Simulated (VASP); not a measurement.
HfGaMo4Se8 (a cell with a defect): single point with PBE

HfGaMo4Se8 (a cell with a defect):

```
CELL_PARAMETERS angstrom
0.00222 5.27975 5.28482
5.29756 -0.00259 5.28963
5.28990 5.27689 0.00508
ATOMIC_POSITIONS crystal
Mo 0.39429 0.41004 0.40505
Mo 0.79406 0.39904 0.41334
Mo 0.40319 0.38692 0.79993
Mo 0.40505 0.81796 0.38406
Se 0.62819 0.63267 0.62795
Se 0.09293 0.65104 0.61891
Se 0.64745 0.62699 0.08857
Se 0.62795 0.10621 0.64155
Se 0.14144 0.13234 0.14212
Se 0.57605 0.13340 0.15782
Se 0.13898 0.11990 0.59090
Se 0.16081 0.57802 0.13109
Ga 0.99666 0.00253 0.98142
Hf 0.87299 0.88939 0.36451
```

The cell was built by a generator and needn't be a form met in nature.

```
Program                : VASP 6.6.1
Task                   : single point
Functional             : PBE
Potentials or basis    : VASP PAW PBE potentials, release 64 (Mo_sv, Se, Ga_d, Hf_pv)
Cutoff                 : 520 eV
k mesh                 : 3 × 3 × 3
Occupations            : methfessel-paxton, width 0.15 eV
Spin                   : no spin polarisation
Dipole correction      : no
Further INCAR settings : ALGO = Fast; EDIFF = 1e-06; NBANDS = 76
```

```
Pressure               : 1.3 GPa
Largest force          : 4.040 eV/Å
Band gap on the k mesh : none (metal or under the smearing width)
```

Forces on the atoms (eV/Å):
```
Mo  -0.955  0.273  0.758
Mo  -1.358 -1.229  0.321
Mo   1.462 -1.422  1.085
Mo  -0.987  0.604 -1.636
Se   0.967  0.706 -0.689
Se   0.229  2.703  0.041
Se   0.936  0.744 -0.672
Se  -0.305  0.196 -0.652
Se   0.640  0.307  0.440
Se   0.587 -0.883 -0.239
Se   0.317 -0.474  0.690
Se   0.260  0.308 -0.823
Ga  -2.695 -2.011  2.240
Hf   0.902  0.178 -0.864
```

Stress tensor (GPa, compression positive):
```
 3.64  2.34 -1.97
 2.34  1.04 -1.70
-1.97 -1.70 -0.75
```

Levels at points of the mesh, in eV from the Fermi level:
| k point | band 62 | band 63 | band 64 | band 65 | band 66 | band 67 |
| --- | --- | --- | --- | --- | --- | --- |
| (0.00, 0.00, 0.00) | -1.11 | -0.96 | 0.17 | 0.34 | 0.48 | 0.75 |

It took 11 min on 1 thread of Intel(R) Xeon(R) 6975P-C (Granite Rapids) (shared host), peak memory 0.61 GiB.

Spin-orbit coupling is left out, which matters for the levels of Hf.
